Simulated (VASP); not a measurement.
# GaBiH2 in VASP: further runs

One slab, GaBiH2, is run at these levels: PBE+D3(BJ); tasks: single point.

Program: VASP 6.6.1. These are calculated values, not measurements. Logs are shortened: lines on timing, memory, paths and dates and some standing lists are left out, and cuts for length are marked.

**1. The cell of the first run**

The cell holds a slab with vacuum, 8 atoms: a = 4.537 Å, b = 4.537 Å, c = 25.858 Å, α = 90.00°, β = 90.00°, γ = 120.00°.

The cell was built by a generator and needn't be a form met in nature.

**2. Single point, PBE+D3(BJ) (upper layer slid by (2/9, 6/9) of the cell)**

INCAR reads:

```
SYSTEM = GaBiH2
  PREC = Accurate
  ENCUT = 520
  EDIFF = 1E-7
  ISMEAR = 0
  SIGMA = 0.05
  LREAL = .False.
  LASPH = .True.
  NELM = 100
  ALGO = Fast
  ISIF = 2
  LWAVE = .False.
  LCHARG = .True.
  LDIPOL = .True.
  IDIPOL = 3
  DIPOL = 0.5 0.5 0.388
  GGA = PE
  IVDW = 12
  LELF = .True.
  LVHAR = .True.
  LVACPOTAV = .True.
  NBANDS = 40
```

KPOINTS reads:

```
Automatic mesh
0
Gamma
  6 6 1
  0 0 0
```

POSCAR reads:

```
GaBiH2
1.0
    4.5372803973      0.0000000000      0.0000000000
   -2.2686401987      3.9294000882      0.0000000000
    0.0000000000      0.0000000000     25.8582420317
Ga Bi H
2 2 4
Direct
    0.3333333333      0.6666666667      0.2748435897
    0.8888888889      1.0000000000      0.5370083961
    0.6666666667      0.3333333333      0.2433009407
    0.5555555556      1.3333333333      0.5054657471
    0.3333333333      0.6666666667      0.3356423459
    0.6666666667      0.3333333333      0.1740257514
    0.8888888889      1.0000000000      0.5978071523
    0.5555555556      1.3333333333      0.4361905578
```

Potentials or basis: VASP PAW PBE potentials, release 64 (Ga_d, Bi_d, H).

The run is started by

```sh
$ cat potpaw_PBE.64/Ga_d/POTCAR potpaw_PBE.64/Bi_d/POTCAR potpaw_PBE.64/H/POTCAR > POTCAR
$ mpirun -np 1 vasp_std > vasp.out
```

OUTCAR:

```text
SYSTEM = GaBiH2
   PREC = Accurate
   ENCUT = 520
   EDIFF = 1E-7
   ISMEAR = 0
   LREAL = .False.
   LASPH = .True.
   NELM = 100
   ISIF = 2
   GGA = PE
   IVDW = 12
 IVDW          = 12

 ion  position               nearest neighbor table
   1  0.333  0.667  0.275-   5 1.57   3 2.74   3 2.74   3 2.74
   2  0.889  0.000  0.537-   7 1.57   4 2.74   4 2.74   4 2.74
   3  0.667  0.333  0.243-   6 1.79   1 2.74   1 2.74   1 2.74
   4  0.556  0.333  0.505-   8 1.79   2 2.74   2 2.74   2 2.74
   5  0.333  0.667  0.336-   1 1.57
   6  0.667  0.333  0.174-   3 1.79
   7  0.889  0.000  0.598-   2 1.57
   8  0.556  0.333  0.436-   4 1.79

  LATTYP: Found a hexagonal cell.
 ALAT       =     4.5372803973
 C/A-ratio  =     5.6990619418

  Lattice vectors:

 A1 = (   4.5372803973,   0.0000000000,   0.0000000000)
 A2 = (  -2.2686401987,   3.9294000882,   0.0000000000)
 A3 = (   0.0000000000,   0.0000000000,  25.8582420317)

Analysis of symmetry for initial positions (statically):
=====================================================================
 Subroutine PRICEL returns:
 Original cell was already a primitive cell.

 Routine SETGRP: Setting up the symmetry group for a
 hexagonal supercell.

 Subroutine GETGRP returns: Found  1 space group operations
 (whereof  1 operations were pure point group operations)
 out of a pool of 24 trial point group operations.

The static configuration has the point symmetry C_1 .

Analysis of symmetry for dynamics (positions and initial velocities):
=====================================================================
 Subroutine PRICEL returns:
 Original cell was already a primitive cell.

 Routine SETGRP: Setting up the symmetry group for a
 hexagonal supercell.

 Subroutine GETGRP returns: Found  1 space group operations
 (whereof  1 operations were pure point group operations)
 out of a pool of 24 trial point group operations.

The dynamic configuration has the point symmetry C_1 .

 Subroutine INISYM returns: Found  1 space group operations
 (whereof  1 operations are pure point group operations),
 and found     1 'primitive' translations

----------------------------------------------------------------------------------------

                                     Primitive cell

  volume of cell :     461.0212
[... 105 lines left out ...]
   TEBEG  =    0.0;   TEEND  =   0.0 temperature during run
   PSTRESS=    0.0 pullay stress
   NELECT =      60.0000    total number of electrons
   NUPDOWN=      -1.0000    fix difference up-down
   EMIN   =  10.00;   EMAX   =-10.00  energy-range for DOS
   EFERMI =   0.00;   METHOD = LEGACY
   ISMEAR =     0;   SIGMA  =   0.05  broadening in eV -4-tet -1-fermi 0-gaus
   EFERMI_NEDOS =   21; number of points for ismear=-14 and -15
   IALGO  =     68    algorithm
   IMIX   =      4    mixing-type and parameters
     AMIX     =   0.40;   BMIX     =  1.00
     AMIX_MAG =   1.60;   BMIX_MAG =  1.00
  volume/ion in A,a.u.               =      57.63       388.89
  Fermi-wavevector in a.u.,A,eV,Ry     =   0.829631  1.567775  9.364721  0.688288
  Thomas-Fermi vector in A             =   1.942211
   LORBIT       =      0    0 simple, 1 ext, 2 COOP (PROOUT), +10 PAW based schemes
   GGA     = PE    functional components
   LHFCALC =     F    Hartree Fock is set to
   AEXX    =    0.0000 exact exchange contribution
   IVDW    =    12    specifies the selected vdW correction
   LEPSILON=     F    determine dielectric tensor
   LRPA    =     F    only Hartree local field effects (RPA)
 non-spin polarized calculation
 RMM-DIIS sequential band-by-band and
 Gauss-broadening in eV      SIGMA  =   0.05
  energy-cutoff  :      520.00
  volume of cell :      461.02
 maximum number of plane-waves:     12499
 NGX is ok and might be reduce to    36
   NGX = 17   NGY = 17   NGZ = 97

 dipolmoment           0.000000      0.000000     -0.000003 electrons x Angstroem

 number of electron      59.9999976 magnetization

 dipolmoment           0.000000      0.000000      0.065472 electrons x Angstroem

 Free energy of the ion-electron system (eV)
  ---------------------------------------------------
  ext. energy  EPLUGINS =         0.00000000
  ---------------------------------------------------
  free energy    TOTEN  =       -25.13563664 eV

  energy without entropy =      -25.13456012  energy(sigma->0) =      -25.13509838

 E-fermi :  -2.1966     XC(G=0):  -3.5894

 val. band max:       -2.2458078140   @ k =   0.0000   0.0000   0.0000
 cond. band min:      -2.1618905550   @ k =   0.0000   0.0000   0.0000
 fundamental gap:      0.0839172590
 Fermi energy:        -2.1966004547

 k-point     1 :       0.0000    0.0000    0.0000
  band No.  band energies     occupation
      1     -24.6580      2.00000
      2     -24.5826      2.00000
      3     -24.5826      2.00000
      4     -24.5531      2.00000
      5     -24.5531      2.00000
      6     -24.4585      2.00000
[... 849 lines left out ...]
     39       3.5540      0.00000
     40       3.5844      0.00000

------------------------ aborting loop because EDIFF is reached ----------------------------------------

 Edisp (eV)   -0.77412

 E8    (eV) :    -0.3534

  FORCE on cell =-STRESS in cart. coord.  units (eV):
  Direction    XX          YY          ZZ          XY          YZ          ZX
  --------------------------------------------------------------------------------------
  -------------------------------------------------------------------------------------
  Total      -0.05064    -0.05160    -0.48871     0.00243     0.00020     0.00003
  in kB      -0.17600    -0.17932    -1.69842     0.00844     0.00069     0.00010
  external pressure =       -0.68 kB  Pullay stress =        0.00 kB

 VOLUME and BASIS-vectors are now :
 -----------------------------------------------------------------------------
  energy-cutoff  :      520.00
  volume of cell :      461.02
      direct lattice vectors                 reciprocal lattice vectors
     4.537280397  0.000000000  0.000000000     0.220396342  0.127245887  0.000000000
    -2.268640199  3.929400088  0.000000000     0.000000000  0.254491774  0.000000000
     0.000000000  0.000000000 25.858242032     0.000000000  0.000000000  0.038672389

 POSITION                                       TOTAL-FORCE (eV/Angst)
 -----------------------------------------------------------------------------------
     -0.00000      2.61960      7.10697        -0.000077      0.000066      0.007597
      4.03314      0.00000     13.88609        -0.000160     -0.000078      0.029900
      2.26864      1.30980      6.29133        -0.000262     -0.000034      0.022764
      1.76450      1.30980     13.07046         0.000551     -0.000124     -0.065784
     -0.00000      2.61960      8.67912         0.001170     -0.000405      0.011558
      2.26864      1.30980      4.50000        -0.000015      0.000034      0.013466
      4.03314      0.00000     15.45824         0.000276      0.000000     -0.025039
      1.76450      1.30980     11.27912        -0.001483      0.000540      0.005537
 -----------------------------------------------------------------------------------
    total drift:                               -0.000014      0.000008     -0.001811

  FREE ENERGIE OF THE ION-ELECTRON SYSTEM (eV)
  ---------------------------------------------------
  free  energy   TOTEN  =       -25.9097535330 eV

  energy  without entropy=      -25.9086770092  energy(sigma->0) =      -25.90921527

 vacuum level on the upper side and lower side of the slab         2.994         2.329
```

stdout:

```text
POSCAR found type information on POSCAR GaBiH
 POSCAR found :  3 types and       8 ions
 scaLAPACK will be used
 LDA part: xc-table for (Slater+PW92), standard interpolation
 POSCAR, INCAR and KPOINTS ok, starting setup
 FFT: planning ... GRIDC
 FFT: planning ... GRID_SOFT
 FFT: planning ... GRID
 WAVECAR not read
 entering main loop
 -----------------------------------------------------------------------------
|                                                                             |
|           W    W    AA    RRRRR   N    N  II  N    N   GGGG   !!!           |
|           W    W   A  A   R    R  NN   N  II  NN   N  G    G  !!!           |
|           W    W  A    A  R    R  N N  N  II  N N  N  G       !!!           |
|           W WW W  AAAAAA  RRRRR   N  N N  II  N  N N  G  GGG   !            |
|           WW  WW  A    A  R   R   N   NN  II  N   NN  G    G                |
|           W    W  A    A  R    R  N    N  II  N    N   GGGG   !!!           |
|                                                                             |
|     Did not find any points to average over, which means that no vacuum     |
|     field-free region was found. Please increase the size of  your cell     |
|     in the dimension of the dipole correction to obtain accurate            |
|     workfunction values.                                                    |
|                                                                             |
 -----------------------------------------------------------------------------
```

It took 13 min on 1 thread of Intel Xeon Platinum 8259CL at 2.50GHz (Skylake/Cascade Lake), shared host; peak memory 0.76 GiB.

Results:

| Item | Value |
| --- | --- |
| Free energy | -25.9098 eV |
| Largest force | 0.066 eV/Å |
| Band gap on the k mesh | 0.08 eV, direct |
| Dispersion energy per atom | -0.097 eV |
| Ionisation potential of the upper face | 5.24 eV |

Forces in eV/Å, atoms in the order of the input:
```
Ga   0.000  0.000  0.008
Ga   0.000  0.000  0.030
Bi   0.000  0.000  0.023
Bi   0.001  0.000 -0.066
H    0.001  0.000  0.012
H    0.000  0.000  0.013
H    0.000  0.000 -0.025
H   -0.001  0.001  0.006
```

Caveat: spin-orbit coupling is left out, which as a rule narrows the gap of such compounds by several tenths of an eV.

**3. Single point, PBE+D3(BJ) (upper layer slid by (4/9, 8/9) of the cell)**

INCAR reads:

```
SYSTEM = GaBiH2
ALGO = Fast
DIPOL = 0.5 0.5 0.388
EDIFF = 1E-7
ENCUT = 520
GGA = PE
IDIPOL = 3
ISIF = 2
ISMEAR = 0
IVDW = 12
LASPH = .True.
LCHARG = .False.
LDIPOL = .True.
LREAL = .False.
LWAVE = .False.
NBANDS = 40
NELM = 100
PREC = Accurate
SIGMA = 0.05
```

KPOINTS reads:

```
k-points
0
Gamma
  6 6 1
  0 0 0
```

POSCAR reads:

```
GaBiH2
1.0
    4.5372803973      0.0000000000      0.0000000000
   -2.2686401987      3.9294000882      0.0000000000
    0.0000000000      0.0000000000     25.8582420317
Ga Bi H
2 2 4
Direct
    0.3333333333      0.6666666667      0.2748435897
    1.1111111111      1.2222222222      0.5370083961
    0.6666666667      0.3333333333      0.2433009407
    0.7777777778      1.5555555556      0.5054657471
    0.3333333333      0.6666666667      0.3356423459
    0.6666666667      0.3333333333      0.1740257514
    1.1111111111      1.2222222222      0.5978071523
    0.7777777778      1.5555555556      0.4361905578
```

Potentials or basis: VASP PAW PBE potentials, release 64 (Ga_d, Bi_d, H).

The run is started by

```sh
$ cat potpaw_PBE.64/Ga_d/POTCAR potpaw_PBE.64/Bi_d/POTCAR potpaw_PBE.64/H/POTCAR > POTCAR
$ mpirun -np 1 vasp_std > vasp.out
```

Run time: 8.3 min. Hardware: 1 thread of Intel Xeon Platinum 8259CL at 2.50GHz (Skylake/Cascade Lake), shared host; peak memory 0.68 GiB.

Results (log left out):

```yaml
Free_energy: -25.9099 eV
Largest_force: 0.066 eV/Å
Band_gap_on_the_k_mesh: 0.08 eV, direct
Dispersion_energy_per_atom: -0.097 eV
```

Forces in eV/Å, atoms in the order of the input:
```
Ga   0.000  0.000  0.007
Ga   0.000  0.000  0.030
Bi   0.000  0.000  0.023
Bi   0.000 -0.001 -0.066
H    0.000 -0.001  0.012
H    0.000  0.000  0.013
H    0.000  0.000 -0.025
H    0.000  0.001  0.005
```

Levels at points of the mesh, in eV from the valence-band top:
```csv
k point,band 26,band 27,band 28,band 29,band 30,band 31,band 32,band 33,band 34,band 35
"(0.00, 0.00, 0.00)",-2.32,-0.20,-0.20,0.00,0.00,0.08,0.31,3.20,3.56,3.81
"(0.50, 0.00, 0.00)",-3.33,-2.44,-2.21,-1.42,-1.22,1.45,1.67,3.07,3.46,4.15
"(0.00, 0.50, 0.00)",-3.34,-2.44,-2.20,-1.42,-1.22,1.45,1.68,3.06,3.48,4.20
```

Caveat: spin-orbit coupling is left out, which as a rule narrows the gap of such compounds by several tenths of an eV.
